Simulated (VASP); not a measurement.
VASP runs on Ta2N share one base input (PBE GGA, plane waves, VASP's PBE PAW potentials (set 64)) and change the settings named in each case.

**INCAR**
```
# general
SYSTEM   =  Ta2N
PREC     =  Accurate
ENCUT    =  400
LREAL    =  .False.
LASPH    =  .True.

# electronic loop
EDIFF    =  1E-6
NELM     =  100
ALGO     =  Normal
LMAXMIX  =  6

# smearing
ISMEAR   =  0
SIGMA    =  0.1

# functional
GGA      =  PE

# ions
ISIF     =  2

# output
LWAVE    =  .False.
LCHARG   =  .False.
```

**KPOINTS**
```
Automatic mesh
0
gamma
8 8 1
0 0 0
```

POSCAR:
```
Ta2N
1
    3.1078790000     0.0000000000     0.0000000000
   -1.5539400000     2.6915030000     0.0000000000
    0.0000000000     0.0000000000    22.2205000000
Ta N
6 3
Direct
  0.6666670000   0.3333330000   0.2250170000
  0.3333330000   0.6666670000   0.3366620000
  0.6666670000   0.3333330000   0.4441750000
  0.3333330000   0.6666670000   0.5558200000
  0.6666670000   0.3333330000   0.6633380000
  0.3333330000   0.6666670000   0.7749830000
  0.0000000000   0.0000000000   0.2808400000
  0.0000000000   0.0000000000   0.4999980000
  0.0000000000   0.0000000000   0.7191600000
```

POTCAR, in this order: Ta_pv N (PBE.64 set). Program: vasp_std.

```csv
change,E(σ→0) (eV/atom),largest force (eV/Å),−TS (eV)
base run,-11.1192,0.561,-0.0194
GGA = PS,-11.7817,1.137,-0.0186
"GGA_COMPAT = .FALSE., LNONCOLLINEAR = .TRUE., LSORBIT = .TRUE., MAGMOM = 0.0 0.0 0.0 0.0 0.0 0.0 0.0 0.0 0.0 0.0 0.0 0.0 0.0 0.0 0.0 0.0 0.0 0.0 0.0 0.0 0.0 0.0 0.0 0.0 0.0 0.0 0.0, program vasp_ncl",-11.5843,0.562,-0.0200
KPOINTS 4×4×1 Γ-centred mesh,-11.0756,0.586,-0.0489
"LDAU = .TRUE., LDAUJ = 0 0, LDAUL = 2 -1, LDAUTYPE = 2, LDAUU = 7.0 0",-7.0832,1.504,-0.0176
```
 Energies of different potentials or functionals have different zeros.  The cell holds a wide vacuum, so values per volume refer to the whole cell. Unless said otherwise, spin-orbit coupling is left out, though it shifts the bands of the heavy elements here.

Left out are runs that ran out of time, are held back, or changed the cell or the kind of run, fixed moments of cells without a moment, rows past the twelfth, gaps on odd meshes, pressures of charged cells and columns that move by less than the noise.

The cell is a sheet or thin cut with vacuum, built from a database entry that may be metastable or hypothetical.
